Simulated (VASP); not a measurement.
Level of theory: PBE GGA, VASP's PBE PAW potentials (set 64) (plane waves; VASP 6.6.1).

VASP input:

**KPOINTS**
```
Automatic mesh
0
Gamma
5 5 2
0 0 0
```

**INCAR**
```
ENCUT=300   ! plane-wave cut-off (eV)
PREC=Accurate
ISMEAR=0   ! Gaussian
ISIF=2   ! forces and stress, cell fixed
LASPH=.True.   ! aspherical one-centre terms
NELM=100   ! most electronic steps
GGA=PE
SYSTEM=HgS
LMAXMIX=6   ! l cut-off of mixed one-centre charges
LREAL=.False.   ! projection in real space or not
ALGO=Normal   ! blocked Davidson
SIGMA=0.01   ! width (eV)
LCHARG=.False.
LWAVE=.False.
EDIFF=1E-6   ! SCF stop (eV)
```

**POSCAR**
```
HgS
1
    4.4307100000     0.0000000000     0.0000000000
   -2.2153550000     3.8371070000     0.0000000000
    0.0000000000     0.0000000000     9.7455900000
Hg S
3 3
Direct
  0.2417290000   0.0032970000   0.6695930000
  0.0002500000   0.2483450000   0.3343300000
  0.7576990000   0.7482220000  -0.0014310000
  0.5369470000   0.0006770000   0.1614210000
 -0.0009300000   0.5408750000   0.8375710000
  0.4643050000   0.4585840000   0.4985160000
```

POTCAR, in this order: Hg S (PBE.64 set). Program: vasp_std.

What will the output report for the number of irreducible k-points (NKPTS), largest plane-wave count, number of space-group operations, FFT grid (NGX, NGY, NGZ)?

```
Item                                           Value
--------------------------------------  ------------
number of irreducible k-points (NKPTS)            26
largest plane-wave count                        1983
number of space-group operations                   1
FFT grid (NGX, NGY, NGZ)                28 × 28 × 56
```

The structure comes from a computed database's HgS entry. The cell was not relaxed at this level, atoms are displaced from their ideal sites.
